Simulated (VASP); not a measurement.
Computed with LDA (Ceperley-Alder, Perdew-Zunger), VASP's LDA PAW potentials (set 64) (plane waves; VASP 6.6.1).

The input files of a VASP run:

INCAR:
```
# general
SYSTEM   =  HgS
PREC     =  Accurate
ENCUT    =  400
LREAL    =  .FALSE.
LASPH    =  .TRUE.

# electronic loop
EDIFF    =  1E-6
NELM     =  100
ALGO     =  Normal
LMAXMIX  =  6

# smearing
ISMEAR   =  0
SIGMA    =  0.05

# ions
IBRION   =  2
NSW      =  60
ISIF     =  3
EDIFFG   =  -0.02

# output
LWAVE    =  .FALSE.
LCHARG   =  .FALSE.
```

POSCAR:
```
HgS
1
    2.0066530833    -3.4756248232    -0.0000000000
    2.0066530833     3.4756248232     0.0000000000
    0.0000000000     0.0000000000     9.3762961387
Hg S
3 3
Direct
  0.6840689724   1.0000000000   0.6666670000
  1.0000000000   0.6840689724   0.3333330000
  0.3159310276   0.3159310276   0.0000000000
  0.5240921371   0.0000000000   0.1666670000
  0.0000000000   0.5240921371   0.8333330000
  0.4759078629   0.4759078629   0.5000000000
```

### KPOINTS
```
Automatic mesh
0
Gamma
6 6 2
0 0 0
```

POTCAR, in this order: Hg S (LDA.64 set). Program: vasp_std.

Task: What will the output report for the number of irreducible k-points (NKPTS), largest plane-wave count, number of space-group operations, FFT grid (NGX, NGY, NGZ)?

Result: 
```
Item                                          Result
--------------------------------------  ------------
number of irreducible k-points (NKPTS)            14
largest plane-wave count                        2418
number of space-group operations                   6
FFT grid (NGX, NGY, NGZ)                28 × 28 × 64
```

The compound is HgS in the cinnabar structure. This run relaxes it. Symmetry was kept, so distortions that lower it aren't found. The start is the result of an earlier pass.
